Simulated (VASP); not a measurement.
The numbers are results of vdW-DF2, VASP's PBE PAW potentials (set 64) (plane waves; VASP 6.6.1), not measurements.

VASP ran on this input.

### KPOINTS
```
Automatic mesh
0
Gamma
6 6 6
0 0 0
```

POSCAR:
```
TlBr
1
    3.9900000000     0.0000000000     0.0000000000
    0.0000000000     3.9900000000     0.0000000000
    0.0000000000     0.0000000000     3.9900000000
Tl Br
1 1
Direct
  0.0000000000   0.0000000000   0.0000000000
  0.5000000000   0.5000000000   0.5000000000
```

INCAR:
```
AGGAC=0.0
ALGO=Normal
EDIFF=1E-6
EDIFFG=-0.01
ENCUT=520
GGA=ML
IBRION=2
ISIF=3
ISMEAR=0
LASPH=.TRUE.
LCHARG=.FALSE.
LMAXMIX=4
LREAL=.FALSE.
LUSE_VDW=.TRUE.
LWAVE=.FALSE.
NELM=100
NSW=60
PREC=Accurate
SIGMA=0.05
SYSTEM=TlBr
ZAB_VDW=-1.8867
```

POTCAR, in this order: Tl_d Br (PBE.64 set). Program: vasp_std.

Output of the run:

### OUTCAR
```
 ion  position               nearest neighbor table
   1  0.000  0.000  0.000-   2 3.46   2 3.46   2 3.46   2 3.46   2 3.46   2 3.46   2 3.46   2 3.46
  LATTYP: Found a simple cubic cell.
 ALAT       =     3.9900000000
 Subroutine PRICEL returns:
 Original cell was already a primitive cell.
 Subroutine GETGRP returns: Found 48 space group operations
The static configuration has the point symmetry O_h .
The dynamic configuration has the point symmetry O_h .
 Subroutine INISYM returns: Found 48 space group operations
 Subroutine IBZKPT returns following result:
 Found     20 irreducible k-points:

 Following reciprocal coordinates:
            Coordinates               Weight
  0.000000  0.000000  0.000000      1.000000
  0.166667  0.000000  0.000000      6.000000
  0.333333  0.000000  0.000000      6.000000
  0.500000  0.000000  0.000000      3.000000
  0.166667  0.166667  0.000000     12.000000
  0.333333  0.166667  0.000000     24.000000
  0.500000  0.166667  0.000000     12.000000
  0.333333  0.333333  0.000000     12.000000
  0.500000  0.333333  0.000000     12.000000
  0.500000  0.500000  0.000000      3.000000
  0.166667  0.166667  0.166667      8.000000
  0.333333  0.166667  0.166667     24.000000
  0.500000  0.166667  0.166667     12.000000
  0.333333  0.333333  0.166667     24.000000
  0.500000  0.333333  0.166667     24.000000
  0.500000  0.500000  0.166667      6.000000
  0.333333  0.333333  0.333333      8.000000
  0.500000  0.333333  0.333333     12.000000
  0.500000  0.500000  0.333333      6.000000
  0.500000  0.500000  0.500000      1.000000
   k-points           NKPTS =     20   k-points in BZ     NKDIM =     20   number of bands    NBANDS=     14
   number of dos      NEDOS =    301   number of ions     NIONS =      2
   total plane-waves  NPLWV =  27000
   dimension x,y,z NGX =    30 NGY =   30 NGZ =   30
   dimension x,y,z NGXF=    60 NGYF=   60 NGZF=   60
...
```

OSZICAR:
```
       N       E                     dE             d eps       ncg     rms          rms(c)
DAV:   1     0.988346554247E+02    0.98835E+02   -0.98597E+03   600   0.123E+03
DAV:   2     0.290269988444E+01   -0.95932E+02   -0.93223E+02   674   0.242E+02
DAV:   3    -0.126546892698E+01   -0.41682E+01   -0.41579E+01   614   0.441E+01
DAV:   4    -0.129250007640E+01   -0.27031E-01   -0.27028E-01   662   0.429E+00
DAV:   5    -0.129272593949E+01   -0.22586E-03   -0.22586E-03   632   0.395E-01    0.272E+00
DAV:   6    -0.969586644120E+00    0.32314E+00   -0.63860E-01   616   0.484E+00    0.149E+00
DAV:   7    -0.943635574833E+00    0.25951E-01   -0.16614E-01   590   0.237E+00    0.915E-01
DAV:   8    -0.943861985299E+00   -0.22641E-03   -0.20471E-02   578   0.118E+00    0.106E-01
DAV:   9    -0.943645520863E+00    0.21646E-03   -0.12661E-03   668   0.240E-01    0.716E-02
DAV:  10    -0.943776763608E+00   -0.13124E-03   -0.50334E-04   578   0.179E-01    0.240E-02
DAV:  11    -0.943777708510E+00   -0.94490E-06   -0.42721E-05   584   0.519E-02    0.769E-03
DAV:  12    -0.943779027762E+00   -0.13193E-05   -0.30431E-06   604   0.163E-02    0.261E-03
DAV:  13    -0.943779346386E+00   -0.31862E-06   -0.48962E-07   412   0.788E-03
   1 F= -.94377935E+00 E0= -.94377935E+00  d E =-.943779E+00
       N       E                     dE             d eps       ncg     rms          rms(c)
DAV:   1    -0.255486049339E+01   -0.16111E+01   -0.30444E+01   560   0.468E+01    0.767E+00
DAV:   2    -0.122275377769E+01    0.13321E+01   -0.26117E+00   560   0.123E+01    0.234E+00
DAV:   3    -0.102093396992E+01    0.20182E+00   -0.68490E-01   560   0.644E+00    0.192E+00
DAV:   4    -0.101290234148E+01    0.80316E-02   -0.17433E-02   598   0.104E+00    0.455E-01
DAV:   5    -0.101191037144E+01    0.99197E-03   -0.52263E-03   566   0.542E-01    0.103E-01
DAV:   6    -0.101182489090E+01    0.85481E-04   -0.29675E-04   590   0.142E-01    0.296E-02
DAV:   7    -0.101182335074E+01    0.15402E-05   -0.17596E-05   616   0.396E-02    0.107E-02
DAV:   8    -0.101182518253E+01   -0.18318E-05   -0.33457E-06   560   0.134E-02    0.221E-03
DAV:   9    -0.101182522786E+01   -0.45335E-07   -0.29152E-07   280   0.528E-03
   2 F= -.10118252E+01 E0= -.10118252E+01  d E =-.680459E-01
       N       E                     dE             d eps       ncg     rms          rms(c)
DAV:   1    -0.117774560105E+01   -0.16592E+00   -0.31341E+00   560   0.147E+01    0.236E+00
DAV:   2    -0.103530305699E+01    0.14244E+00   -0.30447E-01   560   0.413E+00    0.720E-01
DAV:   3    -0.101585770266E+01    0.19445E-01   -0.70718E-02   560   0.206E+00    0.538E-01
DAV:   4    -0.101508002267E+01    0.77768E-03   -0.19076E-03   590   0.329E-01    0.104E-01
DAV:   5    -0.101501123459E+01    0.68788E-04   -0.47130E-04   566   0.149E-01    0.226E-02
DAV:   6    -0.101500385952E+01    0.73751E-05   -0.33252E-05   572   0.463E-02    0.943E-03
DAV:   7    -0.101500427713E+01   -0.41761E-06   -0.23738E-06   462   0.127E-02
   3 F= -.10150043E+01 E0= -.10150043E+01  d E =-.712249E-01
       N       E                     dE             d eps       ncg     rms          rms(c)
DAV:   1    -0.101662028534E+01   -0.16164E-02   -0.29982E-02   560   0.142E+00    0.226E-01
DAV:   2    -0.101522560185E+01    0.13947E-02   -0.30928E-03   560   0.417E-01    0.691E-02
DAV:   3    -0.101504817341E+01    0.17743E-03   -0.67264E-04   560   0.201E-01    0.489E-02
DAV:   4    -0.101504713345E+01    0.10400E-05   -0.18373E-05   582   0.320E-02    0.859E-03
DAV:   5    -0.101504728924E+01   -0.15579E-06   -0.34525E-06   548   0.120E-02
   4 F= -.10150473E+01 E0= -.10150473E+01  d E =-.712679E-01
```

File OUTCAR:
```
------------------------ aborting loop because EDIFF is reached ----------------------------------------
  FORCE on cell =-STRESS in cart. coord.  units (eV):
  Direction    XX          YY          ZZ          XY          YZ          ZX
  --------------------------------------------------------------------------------------
  Total        0.0035020      0.0035020      0.0035020     -0.0000000     -0.0000000     -0.0000000
  in kB        0.0785113      0.0785113      0.0785113     -0.0000000     -0.0000000     -0.0000000
  external PRESSURE =       0.0785113 kB  Pullay stress =       0.0000000 kB
  volume of cell :       71.47
      direct lattice vectors                 reciprocal lattice vectors
     4.149858626 -0.000000000  0.000000000     0.240972064 -0.000000000  0.000000000
     0.000000000  4.149858626 -0.000000000     0.000000000  0.240972064 -0.000000000
    -0.000000000  0.000000000  4.149858626    -0.000000000  0.000000000  0.240972064
  FREE ENERGIE OF THE ION-ELECTRON SYSTEM (eV)
  ---------------------------------------------------
  free  energy   TOTEN  =        -1.0150472892 eV

  energy  without entropy=       -1.0150472892  energy(sigma->0) =       -1.01504729

 reached required accuracy - stopping structural energy minimisation
```
(Selected blocks of OUTCAR.)

### CONTCAR
```
TlBr
   1.00000000000000
     4.1498586258426711   -0.0000000000000000    0.0000000000000000
     0.0000000000000000    4.1498586258426711   -0.0000000000000000
    -0.0000000000000000    0.0000000000000000    4.1498586258426711
  Tl              Br
     1     1
Direct
     0.0000000000000000    0.0000000000000000    0.0000000000000000
     0.5000000000000000    0.5000000000000000    0.5000000000000000
```

File OUTCAR:
```
 val. band max:        1.0438348512   @ k =   0.5000   0.0000   0.0000

 cond. band min:       3.1490458759   @ k =   0.5000   0.0000   0.0000


 Fermi energy:         1.2942666169

 k-point     1 :       0.0000    0.0000    0.0000
  band No.  band energies     occupation
      1     -12.0550      2.00000
      2      -8.8186      2.00000
      3      -8.8186      2.00000
      4      -8.6972      2.00000
      5      -8.6972      2.00000
      6      -8.6972      2.00000
      7      -3.4676      2.00000
      8       0.2822      2.00000
      9       0.2822      2.00000
     10       0.2822      2.00000
     11       7.6508      0.00000
     12       7.6508      0.00000
     13       7.6508      0.00000
     14       8.5278      0.00000

 k-point     2 :       0.1667    0.0000    0.0000
  band No.  band energies     occupation
      1     -12.0185      2.00000
      2      -8.8171      2.00000
      3      -8.7952      2.00000
      4      -8.7066      2.00000
      5      -8.7066      2.00000
      6      -8.6963      2.00000
      7      -3.5722      2.00000
      8       0.3470      2.00000
      9       0.3722      2.00000
     10       0.3722      2.00000
     11       6.0193      0.00000
     12       7.4017      0.00000
     13       7.4017      0.00000
     14       8.7042      0.00000

 k-point     3 :       0.3333    0.0000    0.0000
  band No.  band energies     occupation
      1     -11.9432      2.00000
      2      -8.8142      2.00000
      3      -8.7493      2.00000
      4      -8.7253      2.00000
      5      -8.7253      2.00000
      6      -8.6946      2.00000
      7      -3.7945      2.00000
      8       0.5657      2.00000
      9       0.5657      2.00000
     10       0.6748      2.00000
     11       4.1021      0.00000
     12       6.8944      0.00000
     13       6.8944      0.00000
     14       9.1935      0.00000

 k-point     4 :       0.5000    0.0000    0.0000
  band No.  band energies     occupation
...
```

Energy and stress use the plane-wave basis of the starting cell. Unless said otherwise, spin-orbit coupling is left out, though it shifts the bands of the heavy elements here.

The compound is TlBr in the CsCl type structure. This run relaxes it. Symmetry was kept, so distortions that lower it aren't found.
